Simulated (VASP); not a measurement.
# BaB6: structure and properties in VASP

What structure does BaB6 take at this level, and what are its properties? The steps: first try, full relaxation (r2SCAN), density, ELF and potential (r2SCAN), bands along the symmetry lines (r2SCAN), density of states (r2SCAN), optical spectrum (r2SCAN), zone-centre phonons (r2SCAN) and self-consistent run (r2SCAN), changed input. The start is a cell from a database of measured crystal structures.

Main program and level: VASP 6.6.1; r2SCAN; plane waves and PAW (Ba_sv, B).

### Step 1. Starting point

Before any relaxation, the start is as follows. It takes space group Pm-3m (No. 221, cubic). The conventional cell has a = 4.268 Å, b = 4.268 Å, c = 4.268 Å, α = 90.00°, β = 90.00°, γ = 90.00°. Nearest to Ba lie 24 B at 3.14 Å. Nearest to B lie 6 B at 1.77 to 2.50 Å and 4 Ba at 3.14 Å. Farther neighbours are not listed.

Coordinates:

```xyz
7
Lattice="4.2680 0.0000 0.0000 0.0000 4.2680 0.0000 0.0000 0.0000 4.2680" Properties=species:S:1:pos:R:3 pbc="T T T"
Ba    0.0000    0.0000    0.0000
B     0.8835    2.1340    2.1340
B     2.1340    0.8835    2.1340
B     3.3845    2.1340    2.1340
B     2.1340    3.3845    2.1340
B     2.1340    2.1340    0.8835
B     2.1340    2.1340    3.3845
```

### Step 2. First try

This run is made with a changed input; what comes of it follows.

Contents of INCAR:

```
SYSTEM = BaB6
PREC = Accurate
ENCUT = 420
EDIFF = 1E-06
NELM = 99
ISMEAR = 0
SIGMA = 0.05
LREAL = .FALSE.
ALGO = Normal
METAGGA = R2SCAN
LASPH = .TRUE.
NBANDS = 21
LORBIT = 11
LWAVE = .FALSE.
LCHARG = .FALSE.
KPAR = 4
IBRION = 2
NSW = 3
ISIF = 3
EDIFFG = -0.01
```

Contents of POSCAR:

```
BaB6
1.0
    4.2680000000      0.0000000000      0.0000000000
    0.0000000000      4.2680000000      0.0000000000
    0.0000000000      0.0000000000      4.2680000000
Ba B
1 6
Direct
    0.0000000000      0.0000000000      0.0000000000
    0.2070000000      0.5000000000      0.5000000000
    0.5000000000      0.2070000000      0.5000000000
    0.7930000000      0.5000000000      0.5000000000
    0.5000000000      0.7930000000      0.5000000000
    0.5000000000      0.5000000000      0.2070000000
    0.5000000000      0.5000000000      0.7930000000
```

Contents of KPOINTS:

```
Automatic mesh
0
Gamma
5 5 5
0 0 0
```

PAW data sets: Ba_sv and B (PBE family, release 64).

Launch:

```
$ mpirun -np 4 vasp_std
```

Log:

```text
[banner, memory and clock lines left out]
running    4 mpi-ranks, on    1 nodes
[...]
|                                                                             |
|               ----> ADVICE to this user running VASP <----                  |
|                                                                             |
|     You enforced a specific xc type in the INCAR file but a different       |
|     [... a line on the potential file left out ...]
|     I HOPE YOU KNOW WHAT YOU ARE DOING!                                     |
|                                                                             |

 LDA part: xc-table for (None), standard interpolation
 POSCAR, INCAR and KPOINTS ok, starting setup
[...]
entering main loop
       N       E                     dE             d eps       ncg     rms          rms(c)
DAV:   1     0.444228130963E+02    0.44423E+02   -0.12059E+04   420   0.106E+03
DAV:   2    -0.779161664168E+02   -0.12234E+03   -0.11784E+03   581   0.202E+02
DAV:   3    -0.823388932044E+02   -0.44227E+01   -0.44078E+01   584   0.375E+01
DAV:   4    -0.823947492502E+02   -0.55856E-01   -0.55830E-01   579   0.412E+00
[...]
DAV:  11    -0.738372622403E+02   -0.32832E-04   -0.41625E-04   598   0.144E-01    0.340E-02
DAV:  12    -0.738372667780E+02   -0.45376E-05   -0.24163E-05   545   0.343E-02    0.825E-03
DAV:  13    -0.738372668273E+02   -0.49352E-07   -0.50293E-06   568   0.146E-02
   1 F= -.73837267E+02 E0= -.73837259E+02  d E =-.738373E+02
[...]
N       E                     dE             d eps       ncg     rms          rms(c)
DAV:   1    -0.738391012973E+02   -0.18345E-02   -0.14304E+00   445   0.787E+00    0.589E-01
DAV:   2    -0.738335386267E+02    0.55627E-02   -0.50527E-02   510   0.159E+00    0.348E-01
DAV:   3    -0.738303097800E+02    0.32288E-02   -0.13286E-02   605   0.734E-01    0.733E-02
DAV:   4    -0.738302970072E+02    0.12773E-04   -0.12648E-03   507   0.231E-01    0.480E-02
DAV:   5    -0.738302933099E+02    0.36973E-05   -0.23377E-04   610   0.939E-02    0.182E-02
DAV:   6    -0.738302910263E+02    0.22837E-05   -0.10111E-05   544   0.222E-02    0.722E-03
DAV:   7    -0.738302875639E+02    0.34624E-05   -0.23453E-06   457   0.113E-02    0.224E-03
DAV:   8    -0.738302876452E+02   -0.81353E-07   -0.24330E-07   270   0.358E-03
   2 F= -.73830288E+02 E0= -.73829475E+02  d E =0.697918E-02
 trial-energy change:    0.006979  1 .order    0.005813   -0.028160    0.039787
 step:   0.3900(harm=  0.4144)  dis= 0.00451  next Energy=   -73.842688 (dE=-0.542E-02)
[...]
N       E                     dE             d eps       ncg     rms          rms(c)
DAV:   1    -0.738462048557E+02   -0.15917E-01   -0.53446E-01   450   0.482E+00    0.363E-01
DAV:   2    -0.738440690221E+02    0.21358E-02   -0.17877E-02   502   0.950E-01    0.210E-01
DAV:   3    -0.738427306571E+02    0.13384E-02   -0.77734E-03   613   0.561E-01    0.437E-02
DAV:   4    -0.738426977598E+02    0.32897E-04   -0.66624E-04   525   0.186E-01    0.298E-02
DAV:   5    -0.738427184623E+02   -0.20702E-04   -0.57583E-05   577   0.504E-02    0.117E-02
DAV:   6    -0.738427246149E+02   -0.61526E-05   -0.59365E-06   564   0.156E-02    0.438E-03
DAV:   7    -0.738427285271E+02   -0.39123E-05   -0.13892E-06   441   0.845E-03    0.270E-03
DAV:   8    -0.738427280157E+02    0.51142E-06   -0.16203E-07   265   0.286E-03
   3 F= -.73842728E+02 E0= -.73842635E+02  d E =-.546119E-02
[...]
```

It took 54 s on 4 MPI ranks of AMD EPYC 7R43, shared host; peak memory 0.61 GiB.

Lines that name or quote the potential files are left out of all logs, and their timing lines are given in words.

From OUTCAR (step 2):

```text
 k-point     1 :       0.0000    0.0000    0.0000
  band No.  band energies     occupation
    ...
     10      -1.2418      2.00000
     11      -1.2418      2.00000
     12       3.8170      2.00000
     13       3.8170      2.00000
     14       3.8170      2.00000
     15       7.1557      0.00000
     16       7.1557      0.00000
     17       7.1557      0.00000
     18       8.3813      0.00000
     19       8.3813      0.00000
    ...

  Total        0.1170918      0.1170918      0.1170918     -0.0000000      0.0000000     -0.0000000
  in kB        2.3985593      2.3985593      2.3985593     -0.0000000      0.0000000     -0.0000000
  external PRESSURE =       2.3985593 kB  Pullay stress =       0.0000000 kB

 POSITION                                       TOTAL-FORCE (eV/Angst)
 -----------------------------------------------------------------------------------
      0.00000      0.00000      0.00000        -0.000000     -0.000000      0.000000
      0.88070      2.13828      2.13828         0.025596     -0.000000     -0.000000
      2.13828      0.88070      2.13828        -0.000000      0.025596     -0.000000
      3.39587      2.13828      2.13828        -0.025596     -0.000000      0.000000
      2.13828      3.39587      2.13828        -0.000000     -0.025596      0.000000
      2.13828      2.13828      0.88070        -0.000000     -0.000000      0.025596
      2.13828      2.13828      3.39587        -0.000000     -0.000000     -0.025596
 -----------------------------------------------------------------------------------
    total drift:                                0.000000      0.000000     -0.000000

  FREE ENERGIE OF THE ION-ELECTRON SYSTEM (eV)
  ---------------------------------------------------
  free  energy   TOTEN  =       -73.8427280157 eV

  energy  without entropy=      -73.8425426185  energy(sigma->0) =      -73.84263532

[... 19 further parts left out ...]
[key lines of the parts left out:]
E-fermi :   4.2294
```

CONTCAR:

```
BaB6
   1.00000000000000
     4.2765695995260389    0.0000000000000000   -0.0000000000000000
     0.0000000000000000    4.2765695995260389   -0.0000000000000000
     0.0000000000000000    0.0000000000000000    4.2765695995260389
  Ba              B
     1     6
Direct
     0.0000000000000000    0.0000000000000000    0.0000000000000000
     0.2059353693448835    0.5000000000000000    0.5000000000000000
     0.5000000000000000    0.2059353693448835    0.5000000000000000
     0.7940646306551166    0.5000000000000000    0.5000000000000000
     0.5000000000000000    0.7940646306551166    0.5000000000000000
     0.5000000000000000    0.5000000000000000    0.2059353693448835
     0.5000000000000000    0.5000000000000000    0.7940646306551166
```

The relaxation used up its NSW steps before forces and stress met EDIFFG.

The fault in the input: too few ionic steps (NSW = "3"). Raise NSW.

### Step 3. Full relaxation (r2SCAN)

The start need not lie at this functional's minimum. ISIF = 3 frees volume, shape and positions, and EDIFFG sets the threshold on forces and stress at which the search stops.

Changes to INCAR since step 2:

```diff
@@ -4,3 +4,3 @@
 EDIFF = 1E-06
-NELM = 99
+NELM = 100
 ISMEAR = 0
@@ -17,3 +17,3 @@
 IBRION = 2
-NSW = 3
+NSW = 60
 ISIF = 3
```

POSCAR is that of step 2.

KPOINTS is that of step 2.

Launch:

```
$ mpirun -np 4 vasp_std
```

Log:

```text
[banner, memory and clock lines left out]
running    4 mpi-ranks, on    1 nodes
 distrk:  each k-point on    1 cores,    4 groups
 distr:  one band on    1 cores,    1 groups

 POSCAR found type information on POSCAR BaB
 POSCAR found :  2 types and       7 ions
 [... a notice as in an earlier step ...]

 LDA part: xc-table for (None), standard interpolation
 POSCAR, INCAR and KPOINTS ok, starting setup
 FFT: planning ... GRIDC
 FFT: planning ... GRID_SOFT
 FFT: planning ... GRID
 WAVECAR not read
 entering main loop
       N       E                     dE             d eps       ncg     rms          rms(c)
[... 13 cycles as in an earlier step ...]
   1 F= -.73837267E+02 E0= -.73837259E+02  d E =-.738373E+02
 curvature:   0.00 expect dE= 0.000E+00 dE for cont linesearch  0.000E+00
 trial: gam= 0.00000 g(F)=  0.166E-01 g(S)=  0.115E-01 ort = 0.000E+00 (trialstep = 0.100E+01)
 search vector abs. value=  0.282E-01
 bond charge predicted
       N       E                     dE             d eps       ncg     rms          rms(c)
[... 8 cycles as in an earlier step ...]
   2 F= -.73830288E+02 E0= -.73829475E+02  d E =0.697918E-02
[...]
3 F= -.73842728E+02 E0= -.73842635E+02  d E =-.546119E-02
 curvature:  -0.21 expect dE=-0.979E-04 dE for cont linesearch -0.820E-08
 trial: gam= 0.01561 g(F)=  0.190E-03 g(S)=  0.283E-03 ort = 0.334E-04 (trialstep = 0.878E+00)
 search vector abs. value=  0.481E-03
 bond charge predicted
       N       E                     dE             d eps       ncg     rms          rms(c)
DAV:   1    -0.738430858865E+02   -0.35736E-03   -0.17589E-02   465   0.896E-01    0.982E-02
DAV:   2    -0.738429429197E+02    0.14297E-03   -0.63712E-04   488   0.173E-01    0.437E-02
DAV:   3    -0.738428790846E+02    0.63835E-04   -0.24596E-04   579   0.931E-02    0.695E-03
DAV:   4    -0.738428789921E+02    0.92498E-07   -0.11923E-05   559   0.191E-02    0.417E-03
DAV:   5    -0.738428774574E+02    0.15347E-05   -0.13676E-06   375   0.612E-03    0.203E-03
DAV:   6    -0.738428763479E+02    0.11095E-05   -0.18425E-07   280   0.263E-03    0.489E-04
DAV:   7    -0.738428760856E+02    0.26222E-06   -0.51835E-08   255   0.130E-03
   4 F= -.73842876E+02 E0= -.73842826E+02  d E =-.148070E-03
 trial-energy change:   -0.000148  1 .order   -0.000154   -0.000416    0.000108
 step:   0.6871(harm=  0.6974)  dis= 0.00072  next Energy=   -73.842888 (dE=-0.160E-03)
 reached required accuracy - stopping structural energy minimisation
```

The job ended after 72 s (4 MPI ranks; peak memory 0.61 GiB).

OUTCAR, selected parts (step 3):

```text
The static configuration has the point symmetry O_h .

 Found     10 irreducible k-points:

   NELECT =      28.0000    total number of electrons

 E-fermi :   4.2149

 k-point     1 :       0.0000    0.0000    0.0000
  band No.  band energies     occupation
    ...
     10      -1.2428      2.00000
     11      -1.2428      2.00000
     12       3.7955      2.00000
     13       3.7955      2.00000
     14       3.7955      2.00000
     15       7.1479      0.00000
     16       7.1479      0.00000
     17       7.1479      0.00000
     18       8.3641      0.00000
     19       8.3641      0.00000
    ...

 k-point     2 :       0.2000    0.0000    0.0000
  band No.  band energies     occupation
    ...
     10      -1.1150      2.00000
     11       0.4161      2.00000
     12       3.1369      2.00000
     13       3.1369      2.00000
     14       3.9121      2.00000
     15       5.5541      0.00000
     16       7.9768      0.00000
     17       7.9768      0.00000
     18       8.8566      0.00000
     19      10.3887      0.00000
    ...

  Total       -0.0303790     -0.0303790     -0.0303790      0.0000000      0.0000000     -0.0000000
  in kB       -0.6208447     -0.6208447     -0.6208447      0.0000000      0.0000000     -0.0000000
  external PRESSURE =      -0.6208447 kB  Pullay stress =       0.0000000 kB

  energy-cutoff  :      420.00
  volume of cell :       78.40
      direct lattice vectors                 reciprocal lattice vectors
     4.279901503 -0.000000000 -0.000000000     0.233650237  0.000000000 -0.000000000
    -0.000000000  4.279901503  0.000000000     0.000000000  0.233650237 -0.000000000
     0.000000000  0.000000000  4.279901503     0.000000000 -0.000000000  0.233650237

 POSITION                                       TOTAL-FORCE (eV/Angst)
 -----------------------------------------------------------------------------------
      4.27990      4.27990     -0.00000         0.000000      0.000000      0.000000
      0.88231      2.13995      2.13995        -0.006609      0.000000      0.000000
      2.13995      0.88231      2.13995         0.000000     -0.006609      0.000000
      3.39759      2.13995      2.13995         0.006609     -0.000000      0.000000
      2.13995      3.39759      2.13995        -0.000000      0.006609      0.000000
      2.13995      2.13995      0.88231        -0.000000     -0.000000     -0.006609
      2.13995      2.13995      3.39759         0.000000      0.000000      0.006609
 -----------------------------------------------------------------------------------
    total drift:                                0.000000      0.000000     -0.000000

  FREE ENERGIE OF THE ION-ELECTRON SYSTEM (eV)
  ---------------------------------------------------
  free  energy   TOTEN  =       -73.8428760856 eV

  energy  without entropy=      -73.8427759417  energy(sigma->0) =      -73.84282601

 reached required accuracy - stopping structural energy minimisation

 total charge
# of ion       s       p       d       tot
------------------------------------------
    1        2.017   5.655   0.330   8.001
    2        0.696   1.296   0.000   1.992
    3        0.696   1.296   0.000   1.992
    4        0.696   1.296   0.000   1.992
    5        0.696   1.296   0.000   1.992
    6        0.696   1.296   0.000   1.992
    7        0.696   1.296   0.000   1.992
--------------------------------------------------
tot          6.195  13.429   0.330  19.954

[... 7 parts as in an earlier step ...]

[... 5 further parts left out ...]
```

CONTCAR:

```
BaB6
   1.00000000000000
     4.2799015034635000   -0.0000000000000000   -0.0000000000000000
    -0.0000000000000000    4.2799015034635000    0.0000000000000000
     0.0000000000000000    0.0000000000000000    4.2799015034635000
  Ba              B
     1     6
Direct
     1.0000000000000000    1.0000000000000000    0.0000000000000000
     0.2061518282159005    0.5000000000000000    0.5000000000000000
     0.5000000000000000    0.2061518282159005    0.5000000000000000
     0.7938481717840996    0.5000000000000000    0.5000000000000000
     0.5000000000000000    0.7938481717840996    0.5000000000000000
     0.5000000000000000    0.5000000000000000    0.2061518282159005
     0.5000000000000000    0.5000000000000000    0.7938481717840996
```

This mesh shows a gap, but another run on the same cell finds none, so it misses the points where the bands meet. Harder data sets than Ba_sv exist (the GW ones), and pressures, volumes and forces can shift noticeably with them. The PAW data sets were made with PBE, which is usual practice but a small mismatch for other functionals. The run keeps the 48 symmetry operations of its start, so it cannot find a distortion of lower symmetry.

The steps of the relaxation:

```tsv
step	energy less that of the first step (eV)	largest force (eV/Å)	pressure (GPa)	volume (Å³)
1	0.0000	0.2396	1.54	77.75
2	0.0070	0.3870	-1.70	78.95
3	-0.0055	0.0256	0.24	78.21
4	-0.0056	0.0066	-0.06	78.40
```

```tsv
conventional cell, symmetrised	before	after	change
a (Å)	4.268	4.280	+0.3 %
b (Å)	4.268	4.280	+0.3 %
c (Å)	4.268	4.280	+0.3 %
volume (Å³/atom)	11.11	11.20	+0.8 %
```

The relaxed structure:

```xyz
7
Lattice="4.2799 0.0000 0.0000 0.0000 4.2799 0.0000 0.0000 0.0000 4.2799" Properties=species:S:1:pos:R:3 pbc="T T T"
Ba    0.0000    0.0000    0.0000
B     0.8823    2.1400    2.1400
B     2.1400    0.8823    2.1400
B     3.3976    2.1400    2.1400
B     2.1400    3.3976    2.1400
B     2.1400    2.1400    0.8823
B     2.1400    2.1400    3.3976
```

This step gave:

```yaml
electrons: 28
bands: 21
irreducible_k_points: 10
symmetry_operations: 48
free_energy_toten: -73.8429 eV
energy_at_zero_smearing: -73.8428 eV
fermi_energy: 4.215 eV
pressure: -0.06208 GPa
scf_cycles_over_all_ionic_steps: 36
```

It ends with a largest force of 0.007 eV/Å and a pressure of -0.06 GPa. The volume lies +0.8 % from that of the database's start.

[end of part 1 of 5]

[Lines on the potential files, build, host, timing and source positions are cut from VASP's logs without a mark.]

[Logs are printed without paths, hosts, clocks, repeated set-up lines and the standing remarks that a program may print on its own settings, such as how far it seeks lower states.]

[Hosts, paths, dates, database ids (printed as entryN), source tags and the programs' standing remarks are cut or masked in the printed files.]

[A measured line is paired with the nearest computed mode of its activity, which favours agreement.]

[In band tables of VASP the shares of atoms and orbitals are scaled to a sum of 1 inside the atoms' spheres.]
